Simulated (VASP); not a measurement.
Method: PBE GGA with D3 dispersion (Becke-Johnson damping), VASP's PBE PAW potentials (set 64) (plane waves; VASP).

A VASP calculation is set up with these files.

**POSCAR**
```
Cu3Au
1
    3.7231570531     0.0000000000    -0.0000000000
    0.0000000000     3.7231570531     0.0000000000
   -0.0000000000     0.0000000000     3.7231570531
Cu Au
3 1
Direct
  0.0000000000   0.5000000000   0.5000000000
  0.5000000000   0.0000000000   0.5000000000
  0.5000000000   0.5000000000   0.0000000000
  0.0000000000   0.0000000000   0.0000000000
```

**KPOINTS**
```
k-points along high-symmetry lines
15
Line-mode
Reciprocal
  0.000000   0.000000   0.000000 ! GAMMA
  0.000000   0.500000   0.000000 ! X

  0.000000   0.500000   0.000000 ! X
  0.500000   0.500000   0.000000 ! M

  0.500000   0.500000   0.000000 ! M
  0.000000   0.000000   0.000000 ! GAMMA

  0.000000   0.000000   0.000000 ! GAMMA
  0.500000   0.500000   0.500000 ! R

  0.500000   0.500000   0.500000 ! R
  0.000000   0.500000   0.000000 ! X

  0.500000   0.500000   0.500000 ! R
  0.500000   0.500000   0.000000 ! M
```

**INCAR**
```
SYSTEM = Cu3Au
PREC = Accurate
ENCUT = 520
EDIFF = 1E-7
NELM = 100
ALGO = Normal
LREAL = .FALSE.
LASPH = .TRUE.
ISMEAR = 0
SIGMA = 0.05
GGA = PE
IVDW = 12
LMAXMIX = 6
LWAVE = .FALSE.
LCHARG = .FALSE.
LORBIT = 11
ICHARG = 11
```

POTCAR, in this order: Cu Au (PBE.64 set). Program: vasp_std. Read from the step before: CHGCAR.

Output

**OSZICAR**
```
       N       E                     dE             d eps       ncg     rms          rms(c)
DAV:   1     0.355271612887E+03    0.35527E+03   -0.21093E+04  4840   0.281E+03
DAV:   2     0.208870221484E+02   -0.33438E+03   -0.32477E+03  4706   0.451E+02
DAV:   3    -0.117593355976E+02   -0.32646E+02   -0.31124E+02  5522   0.177E+02
DAV:   4    -0.126380749912E+02   -0.87874E+00   -0.87531E+00  6020   0.323E+01
DAV:   5    -0.126528357380E+02   -0.14761E-01   -0.14755E-01  6582   0.327E+00
DAV:   6    -0.126532830770E+02   -0.44734E-03   -0.44731E-03  6844   0.474E-01
DAV:   7    -0.126532891109E+02   -0.60340E-05   -0.60343E-05  6698   0.611E-02
DAV:   8    -0.126532891903E+02   -0.79306E-07   -0.78792E-07  4788   0.775E-03
   1 F= -.15090820E+02 E0= -.15088770E+02  d E =-.410163E-02
```

File OUTCAR:
```
 val. band max:        8.1296889875   @ k =   0.5000   0.5000   0.1429

 cond. band min:       8.1361323912   @ k =   0.5000   0.5000   0.1071



 k-point     1 :       0.0000    0.0000    0.0000
  band No.  band energies     occupation
      1      -1.2640      2.00000
      2       1.9965      2.00000
      3       1.9965      2.00000
      4       2.8447      2.00000
      5       2.8447      2.00000
      6       2.8447      2.00000
      7       3.8791      2.00000
      8       5.3629      2.00000
      9       5.3629      2.00000
     10       5.3629      2.00000
     11       6.2440      2.00000
     12       6.2440      2.00000
     13       6.8464      2.00000
     14       6.8898      2.00000
     15       6.8898      2.00000
     16       6.9980      2.00000
     17       6.9980      2.00000
     18       6.9980      2.00000
     19       7.1489      2.00000
     20       7.1489      2.00000
     21       7.1489      2.00000
     22       9.7894      0.00000
     23       9.7894      0.00000
     24       9.7894      0.00000
     25      14.6593      0.00000
     26      16.2573      0.00000

 k-point     2 :       0.0000    0.0357    0.0000
  band No.  band energies     occupation
      1      -1.2483      2.00000
      2       2.0025      2.00000
      3       2.0044      2.00000
      4       2.8480      2.00000
      5       2.8486      2.00000
      6       2.8486      2.00000
      7       3.8831      2.00000
      8       5.3585      2.00000
      9       5.3660      2.00000
     10       5.3660      2.00000
     11       6.2386      2.00000
     12       6.2459      2.00000
     13       6.8424      2.00000
     14       6.8829      2.00000
     15       6.8856      2.00000
     16       6.9803      2.00000
     17       6.9803      2.00000
     18       6.9980      2.00000
     19       7.1210      2.00000
     20       7.1210      2.00000
     21       7.1489      2.00000
     22       9.6890      0.00000
     23       9.8425      0.00000
...
```

The density is held fixed in this step, so its total energy and stress have no physical meaning. Unless said otherwise, spin-orbit coupling is left out, though it shifts the bands of the heavy elements here.

The compound is Cu3Au in the L1_2 structure. It was relaxed first.
